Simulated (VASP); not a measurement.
Data:

```
MoTa
1.0
   -3.20139     3.14542     3.14542
    1.60070    -1.62260     1.62260
    1.60070     1.62260    -1.62260
Ta Mo
1 1
Direct
  0.00000   0.00000   0.00000
  0.50000   0.00000   0.00000
```

These are PBEsol GGA, VASP's PBE PAW potentials (set 64) (plane waves; VASP) values and carry that method's errors. Run with 400 eV cut-off, 9×18×18 Γ-centred mesh, tetrahedra with Blöchl corrections, potentials Ta_pv Mo_sv.

Unless said otherwise, spin-orbit coupling is left out, though it shifts the bands of the heavy elements here.

Question: Tabulate the total density of states (states/eV per cell) against energy (eV; zero at the valence-band maximum or, without a gap, the Fermi level).

Answer: 
```
E (eV) | DOS (states/eV)
   -10.00 |  0.00
    -9.42 |  0.00
    -8.84 |  0.00
    -8.37 |  0.00
    -7.79 |  0.00
    -7.21 | # 0.06
    -6.63 | # 0.12
    -6.05 | ## 0.19
    -5.47 | ## 0.28
    -4.89 | #### 0.47
    -4.43 | ########## 1.25
    -3.85 | ################ 1.94
    -3.27 | ##################### 2.53
    -2.69 | ######## 0.96
    -2.11 | ############################## 3.59
    -1.65 | ##################### 2.56
    -1.06 | ##################### 2.53
    -0.48 | ###################### 2.69
     0.10 | ########## 1.17
     0.68 | ###### 0.77
     1.25 | ########## 1.24
     1.83 | ################# 2.08
     2.30 | ################# 2.05
     2.88 | ################# 1.99
     3.46 | ############ 1.41
```
Within 2 eV below the Fermi level the largest weight inside VASP's projection spheres is Mo d, then Ta d.

The structure was generated: MoTa was put into an ordered model structure (Cmmm), which need not be its known phase. It was relaxed first. The electron count is odd and the run is not spin-polarised, which forces a metal.
